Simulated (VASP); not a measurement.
Calculation: PBEsol GGA, VASP's PBE PAW potentials (set 64) (plane waves; VASP).

VASP input:

File KPOINTS:
```
Automatic mesh
0
Gamma
5 5 5
0 0 0
```

**POSCAR**
```
NiSbS
1
    5.9045539401    -0.0000000000    -0.0000000000
   -0.0000000000     5.9045539401    -0.0000000000
   -0.0000000000    -0.0000000000     5.9045539401
Ni Sb S
4 4 4
Direct
  0.9870125457   0.9870125457   0.9870125457
  0.4870125457   0.5129874543   0.0129874543
  0.0129874543   0.4870125457   0.5129874543
  0.5129874543   0.0129874543   0.4870125457
  0.6507808210   0.6507808210   0.6507808210
  0.1507808210   0.8492191790   0.3492191790
  0.3492191790   0.1507808210   0.8492191790
  0.8492191790   0.3492191790   0.1507808210
  0.3783216578   0.3783216578   0.3783216578
  0.8783216578   0.1216783422   0.6216783422
  0.6216783422   0.8783216578   0.1216783422
  0.1216783422   0.6216783422   0.8783216578
```

**INCAR**
```
ALGO  =  Normal
EDIFF  =  1E-6
EDIFFG  =  -0.02
ENCUT  =  400
GGA  =  PS
IBRION  =  2
ISIF  =  3
ISMEAR  =  1
ISPIN  =  2
LASPH  =  .TRUE.
LCHARG  =  .FALSE.
LMAXMIX  =  4
LORBIT  =  10
LREAL  =  .FALSE.
LWAVE  =  .FALSE.
MAGMOM  =  ...
NELM  =  100
NSW  =  60
PREC  =  Accurate
SIGMA  =  0.1
SYSTEM  =  NiSbS
```

POTCAR, in this order: Ni Sb S (PBE.64 set). Program: vasp_std.

What VASP printed:

### OSZICAR
```
...
       N       E                     dE             d eps       ncg     rms          rms(c)
DAV:   1    -0.651770688473E+02   -0.29341E-01   -0.10171E+00  2940   0.649E+00    0.170E+00
DAV:   2    -0.652673885487E+02   -0.90320E-01   -0.63285E-01  2728   0.113E+01    0.313E+00
DAV:   3    -0.651496802719E+02    0.11771E+00   -0.30381E-01  2700   0.844E+00    0.331E-01
DAV:   4    -0.651500908013E+02   -0.41053E-03   -0.18916E-02  2568   0.509E-01    0.233E-01
DAV:   5    -0.651495203263E+02    0.57048E-03   -0.17416E-03  3028   0.622E-01    0.623E-02
DAV:   6    -0.651495117959E+02    0.85303E-05   -0.46592E-04  2768   0.142E-01    0.292E-02
DAV:   7    -0.651495100325E+02    0.17634E-05   -0.21151E-05  3080   0.386E-02    0.257E-02
DAV:   8    -0.651495071191E+02    0.29134E-05   -0.12952E-05  3332   0.339E-02    0.603E-03
DAV:   9    -0.651495070518E+02    0.67340E-07   -0.94487E-07  1500   0.513E-03
   7 F= -.65149507E+02 E0= -.65150020E+02  d E =-.159754E-01  mag=    -0.0000
       N       E                     dE             d eps       ncg     rms          rms(c)
DAV:   1    -0.651590349697E+02   -0.95279E-02   -0.18257E+00  2376   0.537E+00    0.525E-01
DAV:   2    -0.651666269682E+02   -0.75920E-02   -0.53832E-02  3588   0.292E+00    0.838E-01
DAV:   3    -0.651581177674E+02    0.85092E-02   -0.29011E-02  2884   0.256E+00    0.181E-01
DAV:   4    -0.651580784979E+02    0.39270E-04   -0.22371E-03  2792   0.279E-01    0.108E-01
DAV:   5    -0.651579957576E+02    0.82740E-04   -0.20902E-04  3320   0.193E-01    0.346E-02
DAV:   6    -0.651579882170E+02    0.75406E-05   -0.86264E-05  2632   0.515E-02    0.195E-02
DAV:   7    -0.651579863566E+02    0.18604E-05   -0.43816E-06  2448   0.118E-02    0.130E-02
DAV:   8    -0.651579857430E+02    0.61361E-06   -0.11149E-06  1488   0.919E-03
   8 F= -.65157986E+02 E0= -.65158583E+02  d E =-.847869E-02  mag=     0.0000
       N       E                     dE             d eps       ncg     rms          rms(c)
DAV:   1    -0.651655865462E+02   -0.76002E-02   -0.39565E+00  2376   0.788E+00    0.775E-01
DAV:   2    -0.651816268894E+02   -0.16040E-01   -0.11463E-01  3604   0.426E+00    0.122E+00
DAV:   3    -0.651635274180E+02    0.18099E-01   -0.61918E-02  2884   0.377E+00    0.266E-01
DAV:   4    -0.651634538986E+02    0.73519E-04   -0.48363E-03  2808   0.408E-01    0.161E-01
DAV:   5    -0.651632736809E+02    0.18022E-03   -0.44988E-04  3336   0.284E-01    0.526E-02
DAV:   6    -0.651632555784E+02    0.18102E-04   -0.19176E-04  2632   0.754E-02    0.296E-02
DAV:   7    -0.651632513275E+02    0.42509E-05   -0.10217E-05  3180   0.176E-02    0.198E-02
DAV:   8    -0.651632501069E+02    0.12206E-05   -0.25526E-06  1840   0.132E-02    0.130E-02
DAV:   9    -0.651632497267E+02    0.38016E-06   -0.25182E-06  1912   0.733E-03
   9 F= -.65163250E+02 E0= -.65163972E+02  d E =-.137427E-01  mag=     0.0000
       N       E                     dE             d eps       ncg     rms          rms(c)
DAV:   1    -0.651685025845E+02   -0.52525E-02   -0.99434E-02  2392   0.160E+00    0.354E-01
DAV:   2    -0.651727941278E+02   -0.42915E-02   -0.31988E-02  3048   0.238E+00    0.647E-01
DAV:   3    -0.651677723975E+02    0.50217E-02   -0.14693E-02  3000   0.183E+00    0.795E-02
DAV:   4    -0.651678137604E+02   -0.41363E-04   -0.10937E-03  2616   0.135E-01    0.678E-02
DAV:   5    -0.651677756599E+02    0.38101E-04   -0.10271E-04  3208   0.142E-01    0.229E-02
DAV:   6    -0.651677693076E+02    0.63523E-05   -0.41981E-05  2832   0.332E-02    0.110E-02
DAV:   7    -0.651677684465E+02    0.86108E-06   -0.54233E-06  2352   0.120E-02
  10 F= -.65167768E+02 E0= -.65168380E+02  d E =-.451872E-02  mag=     0.0000
       N       E                     dE             d eps       ncg     rms          rms(c)
DAV:   1    -0.651778119503E+02   -0.10043E-01   -0.53545E-01  2392   0.373E+00    0.825E-01
DAV:   2    -0.652012953017E+02   -0.23483E-01   -0.17359E-01  3048   0.555E+00    0.152E+00
DAV:   3    -0.651738438612E+02    0.27451E-01   -0.80169E-02  3032   0.425E+00    0.187E-01
DAV:   4    -0.651740542059E+02   -0.21034E-03   -0.57695E-03  2632   0.316E-01    0.158E-01
DAV:   5    -0.651738483207E+02    0.20589E-03   -0.54350E-04  3192   0.325E-01    0.533E-02
DAV:   6    -0.651738165942E+02    0.31727E-04   -0.22548E-04  2832   0.742E-02    0.266E-02
DAV:   7    -0.651738115652E+02    0.50289E-05   -0.30016E-05  3152   0.293E-02    0.187E-02
DAV:   8    -0.651738112469E+02    0.31836E-06   -0.57479E-06  2584   0.101E-02
  11 F= -.65173811E+02 E0= -.65174162E+02  d E =-.105615E-01  mag=    -0.0000
       N       E                     dE             d eps       ncg     rms          rms(c)
DAV:   1    -0.651753339355E+02   -0.15224E-02   -0.11010E-01  2392   0.169E+00    0.378E-01
DAV:   2    -0.651802872935E+02   -0.49534E-02   -0.36389E-02  3060   0.254E+00    0.696E-01
DAV:   3    -0.651744871463E+02    0.58001E-02   -0.16824E-02  2984   0.196E+00    0.828E-02
DAV:   4    -0.651745343955E+02   -0.47249E-04   -0.12371E-03  2616   0.143E-01    0.716E-02
DAV:   5    -0.651744908068E+02    0.43589E-04   -0.11297E-04  3208   0.148E-01    0.238E-02
DAV:   6    -0.651744839870E+02    0.68198E-05   -0.46092E-05  2832   0.342E-02    0.113E-02
DAV:   7    -0.651744831443E+02    0.84270E-06   -0.60515E-06  2448   0.124E-02
  12 F= -.65174483E+02 E0= -.65174717E+02  d E =-.112334E-01  mag=    -0.0000
       N       E                     dE             d eps       ncg     rms          rms(c)
DAV:   1    -0.652302745975E+02   -0.55791E-01   -0.83604E-01  3004   0.794E+00    0.239E+00
DAV:   2    -0.654103501578E+02   -0.18008E+00   -0.12752E+00  2728   0.160E+01    0.434E+00
DAV:   3    -0.651733097127E+02    0.23704E+00   -0.59249E-01  2644   0.125E+01    0.363E-01
DAV:   4    -0.651766805979E+02   -0.33709E-02   -0.57270E-02  2788   0.883E-01    0.452E-01
DAV:   5    -0.651746054784E+02    0.20751E-02   -0.46445E-03  3036   0.958E-01    0.144E-01
DAV:   6    -0.651745999665E+02    0.55119E-05   -0.12531E-03  3300   0.156E-01    0.471E-02
DAV:   7    -0.651745609880E+02    0.38978E-04   -0.12190E-04  2836   0.605E-02    0.292E-02
DAV:   8    -0.651745610928E+02   -0.10476E-06   -0.16127E-05  3172   0.260E-02    0.206E-02
DAV:   9    -0.651745609413E+02    0.15151E-06   -0.90679E-07  1500   0.478E-03
  13 F= -.65174561E+02 E0= -.65174710E+02  d E =-.777970E-04  mag=    -0.0000
       N       E                     dE             d eps       ncg     rms          rms(c)
DAV:   1    -0.651886297603E+02   -0.14069E-01   -0.19654E-01  3020   0.387E+00    0.115E+00
DAV:   2    -0.652305481811E+02   -0.41918E-01   -0.29564E-01  2696   0.779E+00    0.212E+00
DAV:   3    -0.651755764849E+02    0.54972E-01   -0.14139E-01  2696   0.580E+00    0.210E-01
DAV:   4    -0.651758636786E+02   -0.28719E-03   -0.92115E-03  2532   0.329E-01    0.171E-01
DAV:   5    -0.651755808929E+02    0.28279E-03   -0.98845E-04  2996   0.473E-01    0.490E-02
DAV:   6    -0.651755697147E+02    0.11178E-04   -0.25477E-04  3072   0.115E-01    0.193E-02
DAV:   7    -0.651755656437E+02    0.40710E-05   -0.15333E-05  2840   0.209E-02    0.152E-02
DAV:   8    -0.651755656650E+02   -0.21339E-07   -0.30870E-06  1872   0.143E-02
  14 F= -.65175566E+02 E0= -.65175758E+02  d E =-.108252E-02  mag=     0.0000
       N       E                     dE             d eps       ncg     rms          rms(c)
DAV:   1    -0.651753977606E+02    0.16788E-03   -0.14118E-01  2376   0.141E+00    0.200E-01
DAV:   2    -0.651762381170E+02   -0.84036E-03   -0.89602E-03  3256   0.488E-01    0.979E-02
DAV:   3    -0.651762454738E+02   -0.73568E-05   -0.13401E-03  2756   0.492E-01    0.103E-01
DAV:   4    -0.651761505374E+02    0.94936E-04   -0.18833E-04  2928   0.206E-01    0.416E-02
DAV:   5    -0.651761370877E+02    0.13450E-04   -0.91335E-05  3524   0.609E-02    0.175E-02
DAV:   6    -0.651761375934E+02   -0.50578E-06   -0.19244E-05  3336   0.410E-02    0.793E-03
DAV:   7    -0.651761372787E+02    0.31478E-06   -0.13895E-06  1440   0.149E-02
  15 F= -.65176137E+02 E0= -.65176218E+02  d E =-.571614E-03  mag=     0.0000
```

OUTCAR:
```
------------------------ aborting loop because EDIFF is reached ----------------------------------------
  FORCE on cell =-STRESS in cart. coord.  units (eV):
  Direction    XX          YY          ZZ          XY          YZ          ZX
  --------------------------------------------------------------------------------------
  Total        0.0188414      0.0188414      0.0188414     -0.0000000     -0.0000000     -0.0000000
  in kB        0.1504010      0.1504010      0.1504010     -0.0000000     -0.0000000     -0.0000000
  external PRESSURE =       0.1504010 kB  Pullay stress =       0.0000000 kB
  volume of cell :      200.71
      direct lattice vectors                 reciprocal lattice vectors
     5.854967815 -0.000000000  0.000000000     0.170795132  0.000000000 -0.000000000
    -0.000000000  5.854967815 -0.000000000     0.000000000  0.170795132  0.000000000
     0.000000000 -0.000000000  5.854967815    -0.000000000  0.000000000  0.170795132
 POSITION                                       TOTAL-FORCE (eV/Angst)
 -----------------------------------------------------------------------------------
      5.72707      5.72707      5.72707         0.007402      0.007402      0.007402
      2.79958      3.05539      0.12790         0.007402     -0.007402     -0.007402
      0.12790      2.79958      3.05539        -0.007402      0.007402     -0.007402
      3.05539      0.12790      2.79958        -0.007402     -0.007402      0.007402
      3.69998      3.69998      3.69998         0.003578      0.003578      0.003578
      0.77250      5.08247      2.15499         0.003578     -0.003578     -0.003578
      2.15499      0.77250      5.08247        -0.003578      0.003578     -0.003578
      5.08247      2.15499      0.77250        -0.003578     -0.003578      0.003578
      2.22307      2.22307      2.22307        -0.002000     -0.002000     -0.002000
      5.15055      0.70441      3.63190        -0.002000      0.002000      0.002000
      3.63190      5.15055      0.70441         0.002000     -0.002000      0.002000
      0.70441      3.63190      5.15055         0.002000      0.002000     -0.002000
 -----------------------------------------------------------------------------------
    total drift:                                0.000003      0.000002      0.000000
  FREE ENERGIE OF THE ION-ELECTRON SYSTEM (eV)
  ---------------------------------------------------
  free  energy   TOTEN  =       -65.1761372787 eV

  energy  without entropy=      -65.1763800439  energy(sigma->0) =      -65.17621820

 total charge

# of ion       s       p       d       tot
------------------------------------------
    1        0.446   0.550   8.426   9.421
    2        0.446   0.550   8.426   9.421
    3        0.446   0.550   8.426   9.421
    4        0.446   0.550   8.426   9.421
    5        1.207   1.121   0.068   2.396
    6        1.207   1.121   0.068   2.396
    7        1.207   1.121   0.068   2.396
    8        1.207   1.121   0.068   2.396
    9        1.346   2.287   0.000   3.633
   10        1.346   2.287   0.000   3.633
   11        1.346   2.287   0.000   3.633
   12        1.346   2.287   0.000   3.633
--------------------------------------------------
tot         11.999  15.828  33.974  61.801

 magnetization (x)

# of ion       s       p       d       tot
------------------------------------------
    1        0.000   0.000   0.000   0.000
    2        0.000   0.000   0.000   0.000
    3        0.000   0.000   0.000   0.000
    4        0.000   0.000   0.000   0.000
    5        0.000  -0.000  -0.000  -0.000
    6        0.000  -0.000  -0.000  -0.000
    7        0.000  -0.000  -0.000  -0.000
    8        0.000  -0.000  -0.000  -0.000
    9        0.000   0.000   0.000   0.000
   10        0.000   0.000   0.000   0.000
   11        0.000   0.000   0.000   0.000
   12        0.000   0.000   0.000   0.000
--------------------------------------------------
tot          0.000   0.000   0.000   0.000

 reached required accuracy - stopping structural energy minimisation
```
(Selected blocks of OUTCAR.)

File CONTCAR:
```
NiSbS
   1.00000000000000
     5.8549678146730848   -0.0000000000000000    0.0000000000000000
    -0.0000000000000000    5.8549678146730848   -0.0000000000000000
     0.0000000000000000   -0.0000000000000000    5.8549678146730848
  Ni              Sb              S
     4     4     4
Direct
     0.9781549400986905    0.9781549400986905    0.9781549400986905
     0.4781549400986903    0.5218450599013095    0.0218450599013097
     0.0218450599013097    0.4781549400986903    0.5218450599013095
     0.5218450599013095    0.0218450599013097    0.4781549400986903
     0.6319387534161715    0.6319387534161715    0.6319387534161715
     0.1319387534161716    0.8680612465838285    0.3680612465838284
     0.3680612465838284    0.1319387534161716    0.8680612465838285
     0.8680612465838285    0.3680612465838284    0.1319387534161716
     0.3796894204441574    0.3796894204441574    0.3796894204441574
     0.8796894204441573    0.1203105795558426    0.6203105795558427
     0.6203105795558427    0.8796894204441573    0.1203105795558426
     0.1203105795558426    0.6203105795558427    0.8796894204441573
```

OUTCAR:
```
 val. band max:        9.3065038115   @ k =   0.4000   0.2000   0.2000

 cond. band min:       9.3910291643   @ k =   0.2000   0.2000   0.0000


 Fermi energy:         9.3456948570

 spin component 1

 k-point     1 :       0.0000    0.0000    0.0000
  band No.  band energies     occupation
      1      -6.0530      1.00000
      2      -4.3309      1.00000
      3      -4.3309      1.00000
      4      -4.3309      1.00000
      5      -0.5598      1.00000
      6      -0.5598      1.00000
      7      -0.5598      1.00000
      8       0.1766      1.00000
      9       3.0223      1.00000
     10       3.0223      1.00000
     11       3.0223      1.00000
     12       3.9915      1.00000
     13       3.9915      1.00000
     14       3.9915      1.00000
     15       4.3455      1.00000
     16       4.3455      1.00000
     17       4.6617      1.00000
     18       4.6617      1.00000
     19       4.6617      1.00000
     20       5.5809      1.00000
     21       5.5809      1.00000
     22       5.5809      1.00000
     23       5.8946      1.00000
     24       6.1156      1.00000
     25       6.1156      1.00000
     26       6.9650      1.00000
     27       6.9650      1.00000
     28       6.9650      1.00000
     29       7.1678      1.00000
     30       7.1678      1.00000
     31       7.1678      1.00000
     32       7.2182      1.00000
     33       7.2182      1.00000
     34       7.4174      1.00000
     35       7.5169      1.00000
     36       7.5169      1.00000
     37       7.5169      1.00000
     38       7.9657      1.00000
     39       7.9657      1.00000
     40       7.9657      1.00000
     41       8.7423      1.00000
     42       8.7423      1.00000
     43       8.7423      1.00000
     44       9.9765     -0.00000
     45      10.9258     -0.00000
     46      10.9258     -0.00000
     47      10.9258     -0.00000
     48      12.1517      0.00000
     49      12.1517      0.00000
...
```

Energy and stress use the plane-wave basis of the starting cell. The run started spin-polarised and ended non-magnetic; other spin orders were not tried in it. Unless said otherwise, spin-orbit coupling is left out, though it shifts the bands of the heavy elements here.

The compound is NiSbS in the sg198 structure. This run relaxes it. It comes out as a metal: the 84 electrons would fill 42 bands, yet 43 are filled at Γ. The band edges that VASP prints are only the mesh levels nearest the Fermi energy, not the edges of a gap. Symmetry was kept, so distortions that lower it aren't found. The start is the result of an earlier pass.
